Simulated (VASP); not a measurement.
# Si (a cell with a defect) in VASP: notebook

Si (a cell with a defect) is run at these levels: PBE+D3(BJ); tasks: single point.

Program: VASP 6.6.1. These are calculated values, not measurements. Logs are shortened: lines on timing, memory, paths and dates and some standing lists are left out, and cuts for length are marked.

## Step 1: The cell of the first run

The cell holds a defect, 17 atoms: a = 7.679 Å, b = 7.679 Å, c = 7.679 Å, α = 60.00°, β = 60.00°, γ = 60.00°.

## Step 2: Single point, PBE+D3(BJ)

Input file INCAR:

```
SYSTEM = Si
  ALGO = Normal
  EDIFF = 1E-7
  ENCUT = 520
  GGA = PE
  ISIF = 2
  ISMEAR = -1
  IVDW = 12
  LASPH = .True.
  LCHARG = .False.
  LREAL = Auto
  LWAVE = .False.
  NBANDS = 48
  NELM = 80
  PREC = Accurate
  SIGMA = 0.05
```

Input file KPOINTS:

```
k-points
0
Gamma
  2 2 2
  0 0 0
```

Input file POSCAR:

```
Si
1.0
    0.0000000000      5.4300000000      5.4300000000
    5.4300000000      0.0000000000      5.4300000000
    5.4300000000      5.4300000000      0.0000000000
Si
17
Direct
   -0.0001732965      0.0088217311     -0.0086290976
    0.1145593002      0.1277132597      0.1297092081
   -0.0208847145      0.0079274401      0.5050390424
    0.1192223757      0.1411918048      0.6203098527
   -0.0000916206      0.4996533149     -0.0087253223
    0.1345110497      0.6342305709      0.0966985267
    0.0096834254      0.5093276243      0.4713386740
    0.1192345304      0.6190279006      0.6202470534
    0.4850440147     -0.0151994475      0.0449156538
    0.6278779926      0.1276569982      0.1297557090
    0.5078652855      0.0076389503      0.5050969613
    0.6100431860      0.1098306630      0.6697947514
    0.5090976980      0.4995923573     -0.0086918048
    0.6279687845      0.6143225599      0.1296558932
    0.5081881215      0.4788833333      0.5049755985
    0.6415300184      0.6189650092      0.6202779006
    0.3504180479      0.8500226519      0.4487160221
```

Potentials or basis: VASP PAW PBE potentials, release 64 (Si).

Command:

```sh
> cat potpaw_PBE.64/Si/POTCAR > POTCAR
> mpirun -np 1 vasp_std > vasp.out
```

OUTCAR:

```text
SYSTEM = Si
   EDIFF = 1E-7
   ENCUT = 520
   GGA = PE
   ISIF = 2
   ISMEAR = -1
   IVDW = 12
   LASPH = .True.
   LREAL = Auto
   NELM = 80
   PREC = Accurate
 IVDW          = 12

 ion  position               nearest neighbor table
   1  1.000  0.009  0.991-   4 2.33  10 2.33   2 2.33   6 2.35
   2  0.115  0.128  0.130-   5 2.33   1 2.33   9 2.34   3 2.35  17 3.03
   3  0.979  0.008  0.505-  12 2.33   2 2.35  17 2.37   4 2.44   8 2.44
   4  0.119  0.141  0.620-   7 2.31   1 2.33  11 2.44   3 2.44  17 2.55
   5  1.000  0.500  0.991-   8 2.33  14 2.33   2 2.33   6 2.35
   6  0.135  0.634  0.097-   7 2.35  13 2.35   1 2.35   5 2.35
   7  0.010  0.509  0.471-   4 2.31  16 2.31   8 2.31   6 2.35
   8  0.119  0.619  0.620-   7 2.31   5 2.33   3 2.44  15 2.44  17 2.55
   9  0.485  0.985  0.045-  14 2.34   2 2.34  10 2.34  12 2.35  17 2.53
  10  0.628  0.128  0.130-  13 2.33   1 2.33   9 2.34  11 2.35  17 3.03
  11  0.508  0.008  0.505-  12 2.33  10 2.35  17 2.37   4 2.44  16 2.44
  12  0.610  0.110  0.670-  11 2.33  15 2.33   3 2.33   9 2.35
  13  0.509  0.500  0.991-  16 2.33  10 2.33  14 2.33   6 2.35
  14  0.628  0.614  0.130-   5 2.33  13 2.33   9 2.34  15 2.35  17 3.03
  15  0.508  0.479  0.505-  12 2.33  14 2.35  17 2.37  16 2.44   8 2.44
  16  0.642  0.619  0.620-   7 2.31  13 2.33  11 2.44  15 2.44  17 2.55
  17  0.350  0.850  0.449-  15 2.37   3 2.37  11 2.37   9 2.53   8 2.55  16 2.55   4 2.55  14 3.03
                             2 3.03  10 3.03

  LATTYP: Found a face centered cubic cell.
 ALAT       =    10.8600000000

  Lattice vectors:

 A1 = (   0.0000000000,   5.4300000000,   5.4300000000)
 A2 = (   5.4300000000,   0.0000000000,   5.4300000000)
 A3 = (   5.4300000000,   5.4300000000,   0.0000000000)

Analysis of symmetry for initial positions (statically):
=====================================================================
 Subroutine PRICEL returns:
 Original cell was already a primitive cell.

 Routine SETGRP: Setting up the symmetry group for a
 face centered cubic supercell.

 Subroutine GETGRP returns: Found  1 space group operations
 (whereof  1 operations were pure point group operations)
 out of a pool of 48 trial point group operations.

The static configuration has the point symmetry C_1 .

Analysis of symmetry for dynamics (positions and initial velocities):
=====================================================================
 Subroutine PRICEL returns:
 Original cell was already a primitive cell.

 Routine SETGRP: Setting up the symmetry group for a
 face centered cubic supercell.

 Subroutine GETGRP returns: Found  1 space group operations
 (whereof  1 operations were pure point group operations)
 out of a pool of 48 trial point group operations.

The dynamic configuration has the point symmetry C_1 .

 Subroutine INISYM returns: Found  1 space group operations
 (whereof  1 operations are pure point group operations),
 and found     1 'primitive' translations

----------------------------------------------------------------------------------------

                                     Primitive cell

  volume of cell :     320.2060

  direct lattice vectors                    reciprocal lattice vectors
     0.000000000  5.430000000  5.430000000    -0.092081031  0.092081031  0.092081031
     5.430000000  0.000000000  5.430000000     0.092081031 -0.092081031  0.092081031
     5.430000000  5.430000000  0.000000000     0.092081031  0.092081031 -0.092081031

  length of vectors
     7.679179644  7.679179644  7.679179644     0.159489025  0.159489025  0.159489025

  position of ions in fractional coordinates (direct lattice)
     0.999826703  0.008821731  0.991370902
     0.114559300  0.127713260  0.129709208
     0.979115286  0.007927440  0.505039042
     0.119222376  0.141191805  0.620309853
     0.999908379  0.499653315  0.991274678
     0.134511050  0.634230571  0.096698527
[... 9 lines left out ...]
     0.641530018  0.618965009  0.620277901
     0.350418048  0.850022652  0.448716022

  ion indices of the primitive-cell ions
   primitive index   ion index
                 1           1
                 2           2
                 3           3
                 4           4
                 5           5
                 6           6
[... 9 lines left out ...]
                16          16
                17          17

----------------------------------------------------------------------------------------

 KPOINTS: k-points

Automatic generation of k-mesh.
 Grid dimensions read from file:
 generate k-points for:    2    2    2

 Generating k-lattice:

  Cartesian coordinates                     Fractional coordinates (reciprocal lattice)
    -0.046040516  0.046040516  0.046040516     0.500000000  0.000000000  0.000000000
     0.046040516 -0.046040516  0.046040516     0.000000000  0.500000000  0.000000000
     0.046040516  0.046040516 -0.046040516     0.000000000  0.000000000  0.500000000

  Length of vectors
     0.079744512  0.079744512  0.079744512

  Shift w.r.t. Gamma in fractional coordinates (k-lattice)
     0.000000000  0.000000000  0.000000000

 Subroutine IBZKPT returns following result:
 ===========================================

 Found      8 irreducible k-points:

 Following reciprocal coordinates:
            Coordinates               Weight
  0.000000  0.000000  0.000000      1.000000
  0.500000  0.000000  0.000000      1.000000
  0.000000  0.500000  0.000000      1.000000
  0.000000  0.000000  0.500000      1.000000
  0.500000  0.500000  0.500000      1.000000
  0.500000  0.500000  0.000000      1.000000
  0.000000  0.500000  0.500000      1.000000
  0.500000  0.000000  0.500000      1.000000
   k-points           NKPTS =      8   k-points in BZ     NKDIM =      8   number of bands    NBANDS=     48
   number of dos      NEDOS =    301   number of ions     NIONS =     17
   total plane-waves  NPLWV = 216000
   dimension x,y,z NGX =    60 NGY =   60 NGZ =   60
   dimension x,y,z NGXF=   120 NGYF=  120 NGZF=  120
   ions per type =              17
   NGX,Y,Z   is equivalent  to a cutoff of  12.99, 12.99, 12.99 a.u.
   NGXF,Y,Z  is equivalent  to a cutoff of  25.98, 25.98, 25.98 a.u.
 SYSTEM =  Si
   PREC   = accura    normal or accurate (medium, high low for compatibility)
   ISTART =      0    job   : 0-new  1-cont  2-samecut
   ICHARG =      2    charge: 1-file 2-atom 10-const
   ISPIN  =      1    spin polarized calculation?
   LNONCOLLINEAR =      F non collinear calculations
   LSORBIT =      F    spin-orbit coupling
   LASPH  =      T    aspherical Exc in radial PAW
   ENCUT  =  520.0 eV  38.22 Ry    6.18 a.u.  14.28 14.28 14.28*2*pi/ulx,y,z
   NELM   =     80;   NELMIN=  2; NELMDL= -5     # of ELM steps
   EDIFF  = 0.1E-06   stopping-criterion for ELM
   LREAL  =      T    real-space projection
   EDIFFG = 0.1E-05   stopping-criterion for IOM
   NSW    =      0    number of steps for IOM
   IBRION =     -1    ionic relax: 0-MD 1-quasi-New 2-CG
   NFREE  =      0    steps in history (QN), initial steepest desc. (CG)
   ISIF   =      2    stress and relaxation
   ISYM   =      2    0-nonsym 1-usesym 2-fastsym
   POTIM  = 0.5000    time-step for ionic-motion
   TEBEG  =    0.0;   TEEND  =   0.0 temperature during run
   PSTRESS=    0.0 pullay stress
   NELECT =      68.0000    total number of electrons
   NUPDOWN=      -1.0000    fix difference up-down
   EMIN   =  10.00;   EMAX   =-10.00  energy-range for DOS
   EFERMI =   0.00;   METHOD = LEGACY
   ISMEAR =    -1;   SIGMA  =   0.05  broadening in eV -4-tet -1-fermi 0-gaus
   EFERMI_NEDOS =   21; number of points for ismear=-14 and -15
   IALGO  =     38    algorithm
   IMIX   =      4    mixing-type and parameters
     AMIX     =   0.40;   BMIX     =  1.00
     AMIX_MAG =   1.60;   BMIX_MAG =  1.00
  volume/ion in A,a.u.               =      18.84       127.11
  Fermi-wavevector in a.u.,A,eV,Ry     =   0.976715  1.845724 12.979587  0.953973
  Thomas-Fermi vector in A             =   2.107356
   LORBIT       =      0    0 simple, 1 ext, 2 COOP (PROOUT), +10 PAW based schemes
   GGA     = PE    functional components
   LHFCALC =     F    Hartree Fock is set to
   AEXX    =    0.0000 exact exchange contribution
   IVDW    =    12    specifies the selected vdW correction
   LEPSILON=     F    determine dielectric tensor
   LRPA    =     F    only Hartree local field effects (RPA)
 non-spin polarized calculation
  energy-cutoff  :      520.00
  volume of cell :      320.21
 maximum number of plane-waves:      8646
 NGX is ok and might be reduce to    60
   NGX = 29   NGY = 29   NGZ = 29

 number of electron      68.0000000 magnetization

 Free energy of the ion-electron system (eV)
  ---------------------------------------------------
  ext. energy  EPLUGINS =         0.00000000
  ---------------------------------------------------
  free energy    TOTEN  =       -87.81882169 eV

  energy without entropy =      -87.76758574  energy(sigma->0) =      -87.79320371

 E-fermi :   6.8457     XC(G=0):  -9.6841

 val. band max:        6.7827659001   @ k =   0.0000   0.0000   0.0000
 cond. band min:       6.8533241739   @ k =   0.0000   0.5000   0.5000
 fundamental gap:      0.0705582739
 Fermi energy:         6.8457421745

 k-point     1 :       0.0000    0.0000    0.0000
  band No.  band energies     occupation
      1      -6.2968      2.00000
      2      -3.8402      2.00000
      3      -3.6501      2.00000
      4      -3.6492      2.00000
      5      -3.4931      2.00000
      6      -2.6811      2.00000
[... 38 lines left out ...]
     45       8.3215      0.00000
     46       8.8911      0.00000

 k-point     2 :       0.5000    0.0000    0.0000
  band No.  band energies     occupation
      1      -5.8744      2.00000
      2      -4.9822      2.00000
      3      -3.5855      2.00000
      4      -3.4657      2.00000
      5      -3.2749      2.00000
      6      -2.9954      2.00000
[... 286 lines left out ...]
 k-point     8 :       0.5000    0.0000    0.5000
  band No.  band energies     occupation
      1      -5.7525      2.00000
      2      -4.7041      2.00000
      3      -4.0325      2.00000
      4      -3.8931      2.00000
      5      -3.8338      2.00000
      6      -3.6022      2.00000
[... 38 lines left out ...]
     45      10.1746      0.00000
     46      10.4035      0.00000
 [bands above 46 left out]

------------------------ aborting loop because EDIFF is reached ----------------------------------------

 Edisp (eV)   -5.64500

 E8    (eV) :    -2.3353

  FORCE on cell =-STRESS in cart. coord.  units (eV):
  Direction    XX          YY          ZZ          XY          YZ          ZX
  --------------------------------------------------------------------------------------
  -------------------------------------------------------------------------------------
  Total       4.14680     4.14634     4.15754    -0.59187     0.57565     0.58601
  in kB      20.74883    20.74657    20.80262    -2.96147     2.88034     2.93217
  external pressure =       20.77 kB  Pullay stress =        0.00 kB

 VOLUME and BASIS-vectors are now :
 -----------------------------------------------------------------------------
  energy-cutoff  :      520.00
  volume of cell :      320.21
      direct lattice vectors                 reciprocal lattice vectors
     0.000000000  5.430000000  5.430000000    -0.092081031  0.092081031  0.092081031
     5.430000000  0.000000000  5.430000000     0.092081031 -0.092081031  0.092081031
     5.430000000  5.430000000  0.000000000     0.092081031  0.092081031 -0.092081031

 POSITION                                       TOTAL-FORCE (eV/Angst)
 -----------------------------------------------------------------------------------
      5.43105     10.81220      5.47696         0.010964      0.079390     -0.077706
      1.39780      1.32638      1.31554        -0.021052     -0.111395      0.021800
      2.78541      8.05896      5.35964         0.130798      0.062823     -0.134646
      4.13495      4.01566      1.41405        -0.047663      0.048866     -0.049226
      8.09574     10.81212      8.14262         0.079048      0.079506     -0.011200
      3.96894      1.25547      4.17427         0.042018      0.041605     -0.043352
[... 9 lines left out ...]
      6.72909      6.85162      6.84449         0.047202     -0.048958     -0.048016
      7.05215      4.33930      6.51839        -0.288301     -0.293169      0.298122
 -----------------------------------------------------------------------------------
    total drift:                                0.006416      0.004806     -0.003869

  FREE ENERGIE OF THE ION-ELECTRON SYSTEM (eV)
  ---------------------------------------------------
  free  energy   TOTEN  =       -93.4638208703 eV

  energy  without entropy=      -93.4125849203  energy(sigma->0) =      -93.43820290
```

Run time: 2.8 min. Hardware: 1 thread of AMD EPYC 9R45 (Zen 5), shared host; peak memory 0.43 GiB.

What came out:

```yaml
Free_energy: -93.4638 eV
Pressure: 2.1 GPa
Largest_force: 0.508 eV/Å
Band_gap_on_the_k_mesh: zero (band 34 reaches 6.85 eV, above the bottom of band 35 at 6.78 eV)
Dispersion_energy_per_atom: -0.332 eV
```

Forces on the atoms (eV/Å):
```
Si   0.011  0.079 -0.078
Si  -0.021 -0.111  0.022
Si   0.131  0.063 -0.135
Si  -0.048  0.049 -0.049
Si   0.079  0.080 -0.011
Si   0.042  0.042 -0.043
Si  -0.018 -0.019  0.018
Si   0.048  0.049  0.048
Si  -0.100 -0.101  0.104
Si  -0.023 -0.022  0.108
Si   0.132  0.132 -0.063
Si  -0.022 -0.021  0.022
Si   0.080  0.012 -0.079
Si  -0.111 -0.021  0.022
Si   0.061  0.133 -0.137
Si   0.047 -0.049 -0.048
Si  -0.288 -0.293  0.298
```

Stress tensor (GPa, compression positive):
```
 2.07 -0.30  0.29
-0.30  2.07  0.29
 0.29  0.29  2.08
```

Caveat: the k points lie up to 0.50 Å⁻¹ apart.

## Step 3: Single point, PBE+D3(BJ)

Input file INCAR:

```
ALGO = Normal
EDIFF = 1E-6
ENCUT = 520
GGA = PE
ISIF = 2
ISMEAR = -1
IVDW = 12
LASPH = T
LCHARG = T
LELF = T
LREAL = Auto
LVHAR = T
LWAVE = F
NBANDS = 48
NELM = 80
PREC = Accurate
SIGMA = 0.05
```

Input file KPOINTS:

```
k-points
0
Gamma
  2 2 2
```

Input file POSCAR:

```
Si
1.0
    0.0000000000      5.4300000000      5.4300000000
    5.4300000000      0.0000000000      5.4300000000
    5.4300000000      5.4300000000      0.0000000000
Si
17
Direct
   -0.0026985267      0.0077662983     -0.0021298343
    0.1209638122      0.1241369245      0.1301100368
   -0.0094674954      0.0032864641      0.5022365562
    0.1202593923      0.1407299263      0.6189711786
   -0.0026920810      0.4964077348     -0.0021550645
    0.1329957643      0.6321042357      0.1021318600
    0.0099939227      0.5090915285      0.4711488029
    0.1202866483      0.6193708103      0.6189389503
    0.4946178637     -0.0062710866      0.0172856354
    0.6250289134      0.1241405157      0.1301165746
    0.5041675875      0.0032828729      0.5022430939
    0.6190934622      0.1181864641      0.6438544199
    0.5086662983      0.4964121547     -0.0021511971
    0.6250353591      0.6200751381      0.1300902394
    0.5041946593      0.4896202578      0.5022171271
    0.6416307551      0.6193653775      0.6189425414
    0.2621428177      0.7612069061      0.7147315838
```

Potentials or basis: VASP PAW PBE potentials, release 64 (Si).

Command:

```sh
> cat potpaw_PBE.64/Si/POTCAR > POTCAR
> mpirun -np 1 vasp_std > vasp.out
```

It took 2.1 min on 1 thread of Intel Xeon 6975P-C (Granite Rapids), shared host; peak memory 0.47 GiB.

The run converged. Its results:

- Free energy: -93.6013 eV
- Pressure: 2.2 GPa
- Largest force: 0.167 eV/Å
- Band gap on the k mesh: zero (band 34 reaches 6.91 eV, above the bottom of band 35 at 6.73 eV)
- Dispersion energy per atom: -0.332 eV

Forces on the atoms (eV/Å):
```
Si  -0.016  0.006 -0.006
Si  -0.026 -0.009  0.026
Si  -0.029  0.005  0.029
Si  -0.044  0.013 -0.013
Si   0.005  0.006  0.016
Si   0.068  0.068 -0.068
Si   0.050  0.051 -0.052
Si   0.014  0.014  0.043
Si  -0.041 -0.043  0.042
Si  -0.026 -0.026  0.009
Si  -0.029 -0.029 -0.005
Si  -0.039 -0.039  0.039
Si   0.005 -0.015 -0.005
Si  -0.009 -0.026  0.025
Si   0.006 -0.029  0.029
Si   0.013 -0.043 -0.014
Si   0.098  0.096 -0.096
```

Stress tensor (GPa, compression positive):
```
 2.22 -0.07  0.07
-0.07  2.22  0.07
 0.07  0.07  2.22
```

Levels at points of the mesh, in eV from the Fermi level:
```
           k point  band 31  band 32  band 33  band 34  band 35  band 36  band 37  band 38
(0.00, 0.00, 0.00)    -0.82    -0.77    -0.77    -0.34    -0.14    -0.14     0.11     0.11
(0.50, 0.00, 0.00)    -1.43    -1.42    -1.30    -0.27     0.42     0.71     0.87     0.93
(0.00, 0.50, 0.00)    -1.43    -1.42    -1.30    -0.27     0.42     0.71     0.87     0.93
(0.00, 0.00, 0.50)    -1.54    -1.37    -1.37    -0.32     0.48     0.48     1.04     1.04
(0.50, 0.50, 0.50)    -1.43    -1.42    -1.30    -0.27     0.42     0.71     0.87     0.93
(0.50, 0.50, 0.00)    -1.98    -1.84    -0.93     0.04     0.66     1.07     1.15     1.22
(0.00, 0.50, 0.50)    -1.98    -1.84    -0.93     0.04     0.66     1.07     1.15     1.22
(0.50, 0.00, 0.50)    -1.98    -1.84    -0.93     0.04     0.66     1.07     1.15     1.22
```

Caveat: the k points lie up to 0.50 Å⁻¹ apart.
